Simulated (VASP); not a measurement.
All values below come from AM05 GGA, VASP's PBE PAW potentials (set 64) (plane waves; VASP 6.6.1).

The input files of a VASP run:

**KPOINTS**
```
Automatic mesh
0
Gamma
11 11 5
0 0 0
```

INCAR:
```
! general
SYSTEM  = TiS2
PREC    = Accurate
ENCUT   = 520
LREAL   = .FALSE.   ! projection in real space or not
LASPH   = .TRUE.   ! aspherical one-centre terms

! electronic loop
EDIFF   = 1E-7
NELM    = 100
ALGO    = Normal
LMAXMIX = 4   ! l cut-off of mixed one-centre charges

! smearing
ISMEAR  = 1
SIGMA   = 0.1

! functional
GGA     = AM   ! AM05

! ions
IBRION  = 2   ! conjugate gradients
NSW     = 30   ! most ionic steps
ISIF    = 4   ! ions and shape, fixed volume
EDIFFG  = -0.01   ! ionic stop

! output
LWAVE   = .FALSE.
LCHARG  = .FALSE.
```

### POSCAR
```
TiS2
1.0
  1.6409114932  -2.8421424231   0.0000000000
  1.6409114932   2.8421424231   0.0000000000
  0.0000000000   0.0000000000   6.0844893600
Ti S
1 2
Direct
  0.0000000000   0.0000000000   0.0000000000
  0.3333330000   0.6666670000   0.2294152311
  0.6666670000   0.3333330000   0.7705847689
```

POTCAR, in this order: Ti_sv S (PBE.64 set). Program: vasp_std.

The run wrote:

OUTCAR:
```
 ion  position               nearest neighbor table
   1  0.000  0.000  0.000-   2 2.35   3 2.35   3 2.35   2 2.35   3 2.35   2 2.35
   2  0.333  0.667  0.229-   1 2.35   1 2.35   1 2.35
   3  0.667  0.333  0.771-   1 2.35   1 2.35   1 2.35
  LATTYP: Found a hexagonal cell.
 ALAT       =     3.2818232862
 C/A-ratio  =     1.8539966444
 Subroutine PRICEL returns:
 Original cell was already a primitive cell.
 Subroutine GETGRP returns: Found 12 space group operations
The static configuration has the point symmetry D_3d.
The dynamic configuration has the point symmetry D_3d.
 Subroutine INISYM returns: Found 12 space group operations
 Subroutine IBZKPT returns following result:
 Found     68 irreducible k-points:

 Following reciprocal coordinates:
            Coordinates               Weight
  0.000000  0.000000  0.000000      1.000000
  0.090909  0.000000  0.000000      6.000000
  0.181818  0.000000  0.000000      6.000000
  0.272727 -0.000000  0.000000      6.000000
  0.363636  0.000000  0.000000      6.000000
  0.454545 -0.000000  0.000000      6.000000
  0.090909  0.090909  0.000000      6.000000
...
```

**OSZICAR**
```
...
DAV:   3    -0.229259872912E+02   -0.22165E+02   -0.21426E+02  3496   0.111E+02
DAV:   4    -0.235136923444E+02   -0.58771E+00   -0.58752E+00  2712   0.189E+01
DAV:   5    -0.235399035914E+02   -0.26211E-01   -0.26210E-01  3528   0.341E+00    0.166E+01
DAV:   6    -0.210819599634E+02    0.24579E+01   -0.31652E+01  2896   0.515E+01    0.102E+01
DAV:   7    -0.204911811759E+02    0.59078E+00   -0.13271E+01  3064   0.287E+01    0.594E+00
DAV:   8    -0.203411465026E+02    0.15003E+00   -0.27782E+00  2680   0.144E+01    0.228E+00
DAV:   9    -0.203020215771E+02    0.39125E-01   -0.34952E-01  2720   0.535E+00    0.567E-01
DAV:  10    -0.203027935363E+02   -0.77196E-03   -0.15396E-02  2600   0.114E+00    0.266E-01
DAV:  11    -0.203038569824E+02   -0.10634E-02   -0.89921E-03  3224   0.765E-01    0.253E-01
DAV:  12    -0.203030502484E+02    0.80673E-03   -0.34955E-03  3016   0.469E-01    0.850E-02
DAV:  13    -0.203030590297E+02   -0.87813E-05   -0.31867E-04  2768   0.148E-01    0.274E-02
DAV:  14    -0.203030537122E+02    0.53176E-05   -0.46213E-05  3240   0.452E-02    0.144E-02
DAV:  15    -0.203030561363E+02   -0.24241E-05   -0.46329E-06  2400   0.163E-02    0.784E-03
DAV:  16    -0.203030560983E+02    0.37975E-07   -0.15079E-06  3088   0.831E-03    0.530E-03
DAV:  17    -0.203030559737E+02    0.12460E-06   -0.25372E-07  1920   0.492E-03    0.124E-03
DAV:  18    -0.203030559668E+02    0.68703E-08   -0.17285E-08  1320   0.148E-03
   1 F= -.20303056E+02 E0= -.20303048E+02  d E =-.203031E+02
       N       E                     dE             d eps       ncg     rms          rms(c)
DAV:   1    -0.203370673625E+02   -0.34011E-01   -0.35909E+00  2176   0.102E+01    0.103E+00
DAV:   2    -0.203466464110E+02   -0.95790E-02   -0.20818E-01  2448   0.354E+00    0.803E-01
DAV:   3    -0.203441282448E+02    0.25182E-02   -0.29111E-02  2984   0.152E+00    0.392E-01
DAV:   4    -0.203436874584E+02    0.44079E-03   -0.40698E-03  2616   0.423E-01    0.290E-01
DAV:   5    -0.203435830891E+02    0.10437E-03   -0.11837E-03  2632   0.286E-01    0.677E-02
DAV:   6    -0.203435787596E+02    0.43295E-05   -0.11356E-04  2496   0.767E-02    0.286E-02
DAV:   7    -0.203435789033E+02   -0.14366E-06   -0.16463E-05  2632   0.290E-02    0.745E-03
DAV:   8    -0.203435780385E+02    0.86479E-06   -0.47542E-06  2544   0.170E-02    0.596E-03
DAV:   9    -0.203435779927E+02    0.45737E-07   -0.35415E-07  2576   0.485E-03
   2 F= -.20343578E+02 E0= -.20343710E+02  d E =-.405220E-01
       N       E                     dE             d eps       ncg     rms          rms(c)
DAV:   1    -0.203476077113E+02   -0.40297E-02   -0.13160E+00  2176   0.617E+00    0.650E-01
DAV:   2    -0.203513319057E+02   -0.37242E-02   -0.76670E-02  2424   0.213E+00    0.486E-01
DAV:   3    -0.203503097792E+02    0.10221E-02   -0.12183E-02  3016   0.952E-01    0.221E-01
DAV:   4    -0.203501217323E+02    0.18805E-03   -0.16464E-03  2592   0.272E-01    0.174E-01
DAV:   5    -0.203500816237E+02    0.40109E-04   -0.43907E-04  2592   0.170E-01    0.408E-02
DAV:   6    -0.203500797326E+02    0.18911E-05   -0.43695E-05  2504   0.482E-02    0.179E-02
DAV:   7    -0.203500797559E+02   -0.23273E-07   -0.55682E-06  2680   0.178E-02    0.543E-03
DAV:   8    -0.203500793887E+02    0.36718E-06   -0.17954E-06  2520   0.101E-02    0.395E-03
DAV:   9    -0.203500793626E+02    0.26158E-07   -0.12609E-07  1656   0.297E-03
   3 F= -.20350079E+02 E0= -.20350217E+02  d E =-.470234E-01
       N       E                     dE             d eps       ncg     rms          rms(c)
DAV:   1    -0.204139470296E+02   -0.63868E-01   -0.28048E+00  2176   0.187E+01    0.159E+00
DAV:   2    -0.203892383334E+02    0.24709E-01   -0.51237E-01  2352   0.557E+00    0.129E+00
DAV:   3    -0.203710577705E+02    0.18181E-01   -0.18083E-01  2800   0.345E+00    0.525E-01
DAV:   4    -0.203648618486E+02    0.61959E-02   -0.28127E-02  2736   0.120E+00    0.216E-01
DAV:   5    -0.203647412303E+02    0.12062E-03   -0.18697E-03  2416   0.360E-01    0.872E-02
DAV:   6    -0.203647276451E+02    0.13585E-04   -0.20989E-04  2792   0.119E-01    0.389E-02
DAV:   7    -0.203647333110E+02   -0.56658E-05   -0.25160E-05  2512   0.450E-02    0.174E-02
DAV:   8    -0.203647359604E+02   -0.26494E-05   -0.64108E-06  2424   0.194E-02    0.269E-03
DAV:   9    -0.203647364343E+02   -0.47391E-06   -0.57952E-07  2872   0.650E-03    0.984E-04
DAV:  10    -0.203647365700E+02   -0.13576E-06   -0.22481E-07  2216   0.351E-03    0.357E-04
DAV:  11    -0.203647365885E+02   -0.18455E-07   -0.15374E-08  1264   0.847E-04
   4 F= -.20364737E+02 E0= -.20364789E+02  d E =-.146572E-01
       N       E                     dE             d eps       ncg     rms          rms(c)
DAV:   1    -0.204146693789E+02   -0.49933E-01   -0.25763E+00  2176   0.179E+01    0.151E+00
DAV:   2    -0.203918842680E+02    0.22785E-01   -0.45483E-01  2320   0.527E+00    0.121E+00
DAV:   3    -0.203757746917E+02    0.16110E-01   -0.15867E-01  2768   0.324E+00    0.499E-01
DAV:   4    -0.203701947542E+02    0.55799E-02   -0.25231E-02  2720   0.114E+00    0.202E-01
DAV:   5    -0.203700829451E+02    0.11181E-03   -0.16991E-03  2416   0.344E-01    0.833E-02
DAV:   6    -0.203700701817E+02    0.12763E-04   -0.19238E-04  2824   0.113E-01    0.370E-02
DAV:   7    -0.203700742792E+02   -0.40976E-05   -0.23916E-05  2480   0.438E-02    0.164E-02
DAV:   8    -0.203700763804E+02   -0.21011E-05   -0.55862E-06  2448   0.185E-02    0.271E-03
DAV:   9    -0.203700767587E+02   -0.37836E-06   -0.49548E-07  2872   0.608E-03    0.943E-04
DAV:  10    -0.203700768696E+02   -0.11083E-06   -0.18657E-07  2144   0.321E-03    0.332E-04
DAV:  11    -0.203700768864E+02   -0.16868E-07   -0.15114E-08  1232   0.863E-04
   5 F= -.20370077E+02 E0= -.20370104E+02  d E =-.199975E-01
       N       E                     dE             d eps       ncg     rms          rms(c)
DAV:   1    -0.203709388412E+02   -0.86197E-03   -0.45225E-02  2176   0.237E+00    0.205E-01
DAV:   2    -0.203705460174E+02    0.39282E-03   -0.83361E-03  2328   0.720E-01    0.161E-01
DAV:   3    -0.203702460701E+02    0.29995E-03   -0.27437E-03  2744   0.429E-01    0.643E-02
DAV:   4    -0.203701514204E+02    0.94650E-04   -0.40851E-04  2688   0.145E-01    0.267E-02
DAV:   5    -0.203701497295E+02    0.16909E-05   -0.28849E-05  2448   0.451E-02    0.105E-02
DAV:   6    -0.203701494886E+02    0.24086E-06   -0.36552E-06  2792   0.164E-02    0.402E-03
DAV:   7    -0.203701495611E+02   -0.72446E-07   -0.63752E-07  2504   0.710E-03
   6 F= -.20370150E+02 E0= -.20370186E+02  d E =-.200702E-01
       N       E                     dE             d eps       ncg     rms          rms(c)
DAV:   1    -0.203702277244E+02   -0.78236E-04   -0.49558E-03  2176   0.785E-01    0.676E-02
DAV:   2    -0.203701850704E+02    0.42654E-04   -0.92119E-04  2344   0.240E-01    0.535E-02
DAV:   3    -0.203701516699E+02    0.33401E-04   -0.30087E-04  2752   0.142E-01    0.212E-02
DAV:   4    -0.203701413255E+02    0.10344E-04   -0.44454E-05  2680   0.477E-02    0.890E-03
DAV:   5    -0.203701411622E+02    0.16323E-06   -0.31738E-06  2480   0.149E-02    0.343E-03
DAV:   6    -0.203701411282E+02    0.34080E-07   -0.40879E-07  2536   0.554E-03
   7 F= -.20370141E+02 E0= -.20370180E+02  d E =-.200618E-01
       N       E                     dE             d eps       ncg     rms          rms(c)
DAV:   1    -0.203702610090E+02   -0.11985E-03   -0.76452E-03  2200   0.957E-01    0.672E-02
DAV:   2    -0.203702231064E+02    0.37903E-04   -0.10810E-03  2360   0.229E-01    0.539E-02
DAV:   3    -0.203701953511E+02    0.27755E-04   -0.35338E-04  2808   0.151E-01    0.310E-02
DAV:   4    -0.203701830164E+02    0.12335E-04   -0.25024E-05  2808   0.444E-02    0.106E-02
DAV:   5    -0.203701817323E+02    0.12841E-05   -0.39907E-06  2912   0.165E-02    0.298E-03
DAV:   6    -0.203701817177E+02    0.14574E-07   -0.23099E-07  1864   0.490E-03
   8 F= -.20370182E+02 E0= -.20370217E+02  d E =-.405895E-04
```

OUTCAR:
```
------------------------ aborting loop because EDIFF is reached ----------------------------------------
  FORCE on cell =-STRESS in cart. coord.  units (eV):
  Direction    XX          YY          ZZ          XY          YZ          ZX
  --------------------------------------------------------------------------------------
  Total        0.1743832      0.1743833      0.1624651      0.0000000      0.0000000     -0.0000000
  in kB        4.9230044      4.9230059      4.5865435      0.0000000      0.0000000     -0.0000000
  external PRESSURE =       4.8108513 kB  Pullay stress =       0.0000000 kB
  volume of cell :       56.75
      direct lattice vectors                 reciprocal lattice vectors
     1.671502241 -2.895127261  0.000000000     0.299132115 -0.172703980 -0.000000000
     1.671502241  2.895127261  0.000000000     0.299132115  0.172703980  0.000000000
     0.000000000 -0.000000000  5.863818346    -0.000000000 -0.000000000  0.170537343
  FREE ENERGIE OF THE ION-ELECTRON SYSTEM (eV)
  ---------------------------------------------------
  free  energy   TOTEN  =       -20.3701817177 eV

  energy  without entropy=      -20.3702884648  energy(sigma->0) =      -20.37021730

 reached required accuracy - stopping structural energy minimisation
```
(Selected blocks of OUTCAR.)

**CONTCAR**
```
TiS2
   1.00000000000000
     1.6715022414311416   -2.8951272610592218    0.0000000000000000
     1.6715022414311416    2.8951272610592218    0.0000000000000000
     0.0000000000000000   -0.0000000000000000    5.8638183464640168
  Ti              S
     1     2
Direct
     0.0000000000000000    0.0000000000000000    0.0000000000000000
     0.3333330000000032    0.6666669999999968    0.2431884108995072
     0.6666669999999968    0.3333330000000032    0.7568115891004930
```

Without a dispersion term in the relaxation, distances and binding between the weakly bound layers, chains or molecules are unreliable, and so is what depends on them.

The compound is TiS2 in the 1T layered structure. This cell is one point of a volume scan, at 0.94 of the reference volume. Symmetry was kept, so distortions that lower it aren't found.
